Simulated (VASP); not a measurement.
# TiRh3 (Pm-3n) in VASP: relaxation of cell and atoms with PBE

Aim: the relaxation of cell and atoms of TiRh3 with PBE.

Everything below comes from runs of VASP 6.6.1. Logs are shortened: lines on timing, memory, paths and dates and some standing lists are left out, and cuts for length are marked.

### Step 1. The cell of the first run

It takes space group Pm-3n (No. 223, cubic). The conventional cell has a = 4.917 Å, b = 4.917 Å, c = 4.917 Å, α = 90.00°, β = 90.00°, γ = 90.00°. Ti (site symmetry m-3) has 12 Rh at 2.75 Å within 3.6 Å. Rh (site symmetry -4m2) has 10 Rh at 2.46 to 3.01 Å and 4 Ti at 2.75 Å within 3.2 Å.

### Step 2. Relaxation of cell and atoms, PBE

Contents of INCAR:

```
PREC = Accurate ; ENCUT = 500
EDIFF = 1E-7 ; ISMEAR = 0
SIGMA = 0.1 ; LREAL = F
LASPH = T ; NELM = 120
ALGO = Normal ; ISIF = 3
LWAVE = F ; LCHARG = F
GGA = PE ; IBRION = 2
NSW = 100 ; EDIFFG = -0.01
GGA_COMPAT = F ; NELMIN = 4
```

Contents of KPOINTS:

```
Automatic mesh
0
Gamma
  8 8 8
```

Contents of POSCAR:

```
TiRh3
1.0
    4.9168932684      0.0000000000      0.0000000000
    0.0000000000      4.9168932684      0.0000000000
    0.0000000000      0.0000000000      4.9168932684
Ti Rh
2 6
Direct
    0.0000000000      0.0000000000      0.0000000000
    0.5000000000      0.5000000000      0.5000000000
    0.0000000000      0.5000000000      0.2500000000
    0.0000000000      0.5000000000      0.7500000000
    0.2500000000      0.0000000000      0.5000000000
    0.7500000000      0.0000000000      0.5000000000
    0.5000000000      0.7500000000      0.0000000000
    0.5000000000      0.2500000000      0.0000000000
```

Potentials or basis: VASP PAW PBE potentials, release 64 (Ti_sv, Rh_pv).

On the command line:

```bash
$ cat potpaw_PBE.64/Ti_sv/POTCAR potpaw_PBE.64/Rh_pv/POTCAR > POTCAR
$ mpirun -np 1 vasp_std > vasp.out
```

OUTCAR:

```text
PREC = Accurate
   ENCUT = 500
   EDIFF = 1E-7
   ISMEAR = 0
   LREAL = F
   LASPH = T
   NELM = 120
   ISIF = 3
   GGA = PE
   IBRION = 2
   NSW = 100
   EDIFFG = -0.01
   NELMIN = 4

 ion  position               nearest neighbor table
   1  0.000  0.000  0.000-   3 2.75   4 2.75   5 2.75   6 2.75   7 2.75   8 2.75   5 2.75   6 2.75
                             3 2.75   4 2.75   7 2.75   8 2.75
   2  0.500  0.500  0.500-   3 2.75   4 2.75   5 2.75   6 2.75   7 2.75   8 2.75   7 2.75   8 2.75
                             5 2.75   6 2.75   3 2.75   4 2.75
   3  0.000  0.500  0.250-   4 2.46   4 2.46   1 2.75   2 2.75   1 2.75   2 2.75   8 3.01   5 3.01
                             6 3.01   5 3.01   6 3.01   7 3.01   7 3.01   8 3.01
   4  0.000  0.500  0.750-   3 2.46   3 2.46   1 2.75   2 2.75   1 2.75   2 2.75   8 3.01   5 3.01
                             6 3.01   5 3.01   6 3.01   7 3.01   7 3.01   8 3.01
   5  0.250  0.000  0.500-   6 2.46   6 2.46   1 2.75   1 2.75   2 2.75   2 2.75   8 3.01   4 3.01
                             7 3.01   8 3.01   3 3.01   3 3.01   4 3.01   7 3.01
   6  0.750  0.000  0.500-   5 2.46   5 2.46   1 2.75   1 2.75   2 2.75   2 2.75   8 3.01   4 3.01
                             7 3.01   8 3.01   3 3.01   3 3.01   4 3.01   7 3.01
   7  0.500  0.750  0.000-   8 2.46   8 2.46   1 2.75   2 2.75   2 2.75   1 2.75   3 3.01   4 3.01
                             5 3.01   6 3.01   5 3.01   6 3.01   3 3.01   4 3.01
   8  0.500  0.250  0.000-   7 2.46   7 2.46   1 2.75   2 2.75   2 2.75   1 2.75   3 3.01   4 3.01
                             5 3.01   6 3.01   5 3.01   6 3.01   3 3.01   4 3.01

  LATTYP: Found a simple cubic cell.
 ALAT       =     4.9168932684

  Lattice vectors:

 A1 = (   4.9168932684,   0.0000000000,   0.0000000000)
 A2 = (   0.0000000000,   4.9168932684,   0.0000000000)
 A3 = (   0.0000000000,   0.0000000000,   4.9168932684)

Analysis of symmetry for initial positions (statically):
=====================================================================
 Subroutine PRICEL returns:
 Original cell was already a primitive cell.

 Routine SETGRP: Setting up the symmetry group for a
 simple cubic supercell.

 Subroutine GETGRP returns: Found 48 space group operations
 (whereof 24 operations were pure point group operations)
 out of a pool of 48 trial point group operations.

The static configuration has the point symmetry T_h .
 The point group associated with its full space group is O_h .

Analysis of symmetry for dynamics (positions and initial velocities):
=====================================================================
 Subroutine PRICEL returns:
 Original cell was already a primitive cell.

 Routine SETGRP: Setting up the symmetry group for a
 simple cubic supercell.

 Subroutine GETGRP returns: Found 48 space group operations
 (whereof 24 operations were pure point group operations)
 out of a pool of 48 trial point group operations.

The dynamic configuration has the point symmetry T_h .
 The point group associated with its full space group is O_h .

 Subroutine INISYM returns: Found 48 space group operations
 (whereof 24 operations are pure point group operations),
 and found     1 'primitive' translations

----------------------------------------------------------------------------------------

                                     Primitive cell

  volume of cell :     118.8700

  direct lattice vectors                    reciprocal lattice vectors
     4.916893268  0.000000000  0.000000000     0.203380457  0.000000000  0.000000000
     0.000000000  4.916893268  0.000000000     0.000000000  0.203380457  0.000000000
     0.000000000  0.000000000  4.916893268     0.000000000  0.000000000  0.203380457

  length of vectors
     4.916893268  4.916893268  4.916893268     0.203380457  0.203380457  0.203380457

  position of ions in fractional coordinates (direct lattice)
     0.000000000  0.000000000  0.000000000
     0.500000000  0.500000000  0.500000000
     0.000000000  0.500000000  0.250000000
     0.000000000  0.500000000  0.750000000
     0.250000000  0.000000000  0.500000000
     0.750000000  0.000000000  0.500000000
     0.500000000  0.750000000  0.000000000
     0.500000000  0.250000000  0.000000000

  ion indices of the primitive-cell ions
   primitive index   ion index
                 1           1
                 2           2
                 3           3
                 4           4
                 5           5
                 6           6
                 7           7
                 8           8

----------------------------------------------------------------------------------------

 KPOINTS: Automatic mesh

Automatic generation of k-mesh.
 Grid dimensions read from file:
 generate k-points for:    8    8    8

 Generating k-lattice:

  Cartesian coordinates                     Fractional coordinates (reciprocal lattice)
     0.025422557  0.000000000  0.000000000     0.125000000  0.000000000  0.000000000
     0.000000000  0.025422557  0.000000000     0.000000000  0.125000000  0.000000000
     0.000000000  0.000000000  0.025422557     0.000000000  0.000000000  0.125000000

  Length of vectors
     0.025422557  0.025422557  0.025422557

  Shift w.r.t. Gamma in fractional coordinates (k-lattice)
     0.000000000  0.000000000  0.000000000

 Subroutine IBZKPT returns following result:
 ===========================================

 Found     35 irreducible k-points:

 Following reciprocal coordinates:
            Coordinates               Weight
  0.000000  0.000000  0.000000      1.000000
  0.125000  0.000000  0.000000      6.000000
  0.250000  0.000000  0.000000      6.000000
  0.375000  0.000000  0.000000      6.000000
  0.500000  0.000000  0.000000      3.000000
  0.125000  0.125000  0.000000     12.000000
[... 16 lines left out ...]
  0.375000  0.375000  0.125000     24.000000
  0.500000  0.375000  0.125000     24.000000
 [... further k-points ...]
   k-points           NKPTS =     35   k-points in BZ     NKDIM =     35   number of bands    NBANDS=     68
   number of dos      NEDOS =    301   number of ions     NIONS =      8
   total plane-waves  NPLWV =  46656
   dimension x,y,z NGX =    36 NGY =   36 NGZ =   36
   dimension x,y,z NGXF=    72 NGYF=   72 NGZF=   72
   ions per type =               2   6
   NGX,Y,Z   is equivalent  to a cutoff of  12.17, 12.17, 12.17 a.u.
   NGXF,Y,Z  is equivalent  to a cutoff of  24.34, 24.34, 24.34 a.u.
 SYSTEM =  unknown system
   PREC   = accura    normal or accurate (medium, high low for compatibility)
   ISTART =      0    job   : 0-new  1-cont  2-samecut
   ICHARG =      2    charge: 1-file 2-atom 10-const
   ISPIN  =      1    spin polarized calculation?
   LNONCOLLINEAR =      F non collinear calculations
   LSORBIT =      F    spin-orbit coupling
   LASPH  =      T    aspherical Exc in radial PAW
   ENCUT  =  500.0 eV  36.75 Ry    6.06 a.u.   8.96  8.96  8.96*2*pi/ulx,y,z
   NELM   =    120;   NELMIN=  4; NELMDL= -5     # of ELM steps
   EDIFF  = 0.1E-06   stopping-criterion for ELM
   LREAL  =      F    real-space projection
   EDIFFG = -.1E-01   stopping-criterion for IOM
   NSW    =    100    number of steps for IOM
   IBRION =      2    ionic relax: 0-MD 1-quasi-New 2-CG
   NFREE  =      1    steps in history (QN), initial steepest desc. (CG)
   ISIF   =      3    stress and relaxation
   ISYM   =      2    0-nonsym 1-usesym 2-fastsym
   POTIM  = 0.5000    time-step for ionic-motion
   TEBEG  =    0.0;   TEEND  =   0.0 temperature during run
   PSTRESS=    0.0 pullay stress
   NELECT =     114.0000    total number of electrons
   NUPDOWN=      -1.0000    fix difference up-down
   EMIN   =  10.00;   EMAX   =-10.00  energy-range for DOS
   EFERMI =   0.00;   METHOD = LEGACY
   ISMEAR =     0;   SIGMA  =   0.10  broadening in eV -4-tet -1-fermi 0-gaus
   EFERMI_NEDOS =   21; number of points for ismear=-14 and -15
   IALGO  =     38    algorithm
   IMIX   =      4    mixing-type and parameters
     AMIX     =   0.40;   BMIX     =  1.00
     AMIX_MAG =   1.60;   BMIX_MAG =  1.00
  volume/ion in A,a.u.               =      14.86       100.27
  Fermi-wavevector in a.u.,A,eV,Ry     =   1.614429  3.050829 35.461974  2.606382
  Thomas-Fermi vector in A             =   2.709339
   LORBIT       =      0    0 simple, 1 ext, 2 COOP (PROOUT), +10 PAW based schemes
   GGA     = PE    functional components
   LHFCALC =     F    Hartree Fock is set to
   AEXX    =    0.0000 exact exchange contribution
   IVDW    =     0    specifies the selected vdW correction
   LEPSILON=     F    determine dielectric tensor
   LRPA    =     F    only Hartree local field effects (RPA)
 conjugate gradient relaxation of ions
 non-spin polarized calculation
 Gauss-broadening in eV      SIGMA  =   0.10
  energy-cutoff  :      500.00
  volume of cell :      118.87
 maximum number of plane-waves:      3036
 NGX is ok and might be reduce to    36
   NGX = 17   NGY = 17   NGZ = 17

 number of electron     114.0000097 magnetization

 Free energy of the ion-electron system (eV)
  ---------------------------------------------------
  ext. energy  EPLUGINS =         0.00000000
  ---------------------------------------------------
  free energy    TOTEN  =       -61.28159408 eV

  energy without entropy =      -61.21144092  energy(sigma->0) =      -61.24651750

 E-fermi :  10.3881     XC(G=0): -13.1927

 val. band max:       10.3826624547   @ k =   0.5000   0.5000   0.2500
 cond. band min:      10.3902232205   @ k =   0.2500   0.1250   0.0000
 fundamental gap:      0.0075607658
 Fermi energy:        10.3880907233

 k-point     1 :       0.0000    0.0000    0.0000
  band No.  band energies     occupation
      1     -46.6395      2.00000
      2     -46.6391      2.00000
      3     -36.4304      2.00000
      4     -36.4304      2.00000
      5     -36.3667      2.00000
      6     -35.9245      2.00000
[... 60 lines left out ...]
     67      12.4014      0.00000
     68      13.4806      0.00000

 k-point     2 :       0.1250    0.0000    0.0000
  band No.  band energies     occupation
      1     -46.6396      2.00000
      2     -46.6392      2.00000
      3     -36.4294      2.00000
      4     -36.4135      2.00000
      5     -36.3527      2.00000
      6     -35.9232      2.00000
[... 1551 lines left out ...]
     67      12.7704      0.00000
     68      12.7749      0.00000

 k-point    24 :       0.5000    0.3750    0.1250
  band No.  band energies     occupation
      1     -46.6401      2.00000
      2     -46.6401      2.00000
      3     -36.3831      2.00000
      4     -36.1445      2.00000
      5     -35.9778      2.00000
      6     -35.9681      2.00000
[... 60 lines left out ...]
     67      12.7712      0.00000
     68      12.8257      0.00000

 [... further k-points ...]
[... 5 lines left out ...]
  --------------------------------------------------------------------------------------
  -------------------------------------------------------------------------------------
  Total       -0.0252662     -0.0252662     -0.0252662      0.0000000      0.0000000     -0.0000000
  in kB       -0.3405474     -0.3405474     -0.3405474      0.0000000      0.0000000     -0.0000000
  external PRESSURE =      -0.3405474 kB  Pullay stress =       0.0000000 kB

 VOLUME and BASIS-vectors are now :
 -----------------------------------------------------------------------------
  energy-cutoff  :      500.00
  volume of cell :      118.87
      direct lattice vectors                 reciprocal lattice vectors
     4.916893268  0.000000000  0.000000000     0.203380457  0.000000000  0.000000000
     0.000000000  4.916893268  0.000000000     0.000000000  0.203380457  0.000000000
     0.000000000  0.000000000  4.916893268     0.000000000  0.000000000  0.203380457

 POSITION                                       TOTAL-FORCE (eV/Angst)
 -----------------------------------------------------------------------------------
      0.00000      0.00000      0.00000        -0.000000      0.000000     -0.000000
      2.45845      2.45845      2.45845        -0.000000      0.000000     -0.000000
      0.00000      2.45845      1.22922         0.000000      0.000000     -0.000000
      0.00000      2.45845      3.68767        -0.000000      0.000000     -0.000000
      1.22922      0.00000      2.45845         0.000000     -0.000000     -0.000000
      3.68767      0.00000      2.45845        -0.000000     -0.000000      0.000000
      2.45845      3.68767      0.00000         0.000000      0.000000     -0.000000
      2.45845      1.22922      0.00000        -0.000000      0.000000      0.000000
 -----------------------------------------------------------------------------------
    total drift:                                0.000000      0.000000     -0.000000

  FREE ENERGIE OF THE ION-ELECTRON SYSTEM (eV)
  ---------------------------------------------------
  free  energy   TOTEN  =       -61.2815940821 eV

  energy  without entropy=      -61.2114409202  energy(sigma->0) =      -61.24651750

 reached required accuracy - stopping structural energy minimisation
```

It took 5.9 min on 1 thread of Intel Xeon Platinum 8259CL at 2.50GHz (Skylake/Cascade Lake), shared host; peak memory 0.32 GiB.

Results:

```
Free energy             : -61.2816 eV
Pressure after relaxing : 0.0 GPa
Band gap on the k mesh  : zero (band 57 reaches 11.24 eV, above the bottom of band 58 at 10.11 eV)
```

Final structure:
```cif
data_structure
_symmetry_space_group_name_H-M 'P 1'
_symmetry_Int_Tables_number 1
_cell_length_a 4.9169
_cell_length_b 4.9169
_cell_length_c 4.9169
_cell_angle_alpha 90.000
_cell_angle_beta 90.000
_cell_angle_gamma 90.000
_cell_volume 118.87
loop_
_atom_site_label
_atom_site_type_symbol
_atom_site_fract_x
_atom_site_fract_y
_atom_site_fract_z
_atom_site_occupancy
Ti1 Ti 0.00000 0.00000 0.00000 1
Ti2 Ti 0.50000 0.50000 0.50000 1
Rh1 Rh 0.00000 0.50000 0.25000 1
Rh2 Rh 0.00000 0.50000 0.75000 1
Rh3 Rh 0.25000 0.00000 0.50000 1
Rh4 Rh 0.75000 0.00000 0.50000 1
Rh5 Rh 0.50000 0.75000 0.00000 1
Rh6 Rh 0.50000 0.25000 0.00000 1
```

Levels at points of the mesh, in eV from the Fermi level:
| k point | band 53 | band 54 | band 55 | band 56 | band 57 | band 58 | band 59 | band 60 | band 61 | band 62 |
| --- | --- | --- | --- | --- | --- | --- | --- | --- | --- | --- |
| (0.00, 0.00, 0.00) | -0.36 | -0.36 | -0.32 | -0.32 | -0.32 | -0.28 | -0.28 | 1.47 | 1.47 | 1.47 |
| (0.50, 0.00, 0.00) | -0.22 | -0.22 | -0.17 | -0.17 | -0.05 | -0.05 | 0.07 | 0.07 | 0.43 | 0.43 |
| (0.50, 0.50, 0.00) | -1.34 | -0.91 | -0.48 | -0.25 | 0.06 | 0.06 | 0.32 | 0.34 | 0.88 | 1.89 |
| (0.50, 0.50, 0.50) | -0.91 | -0.91 | -0.91 | -0.91 | 0.85 | 0.85 | 0.85 | 0.85 | 0.85 | 0.85 |

Caveat: the relaxation stopped at its first step, so nothing moved.
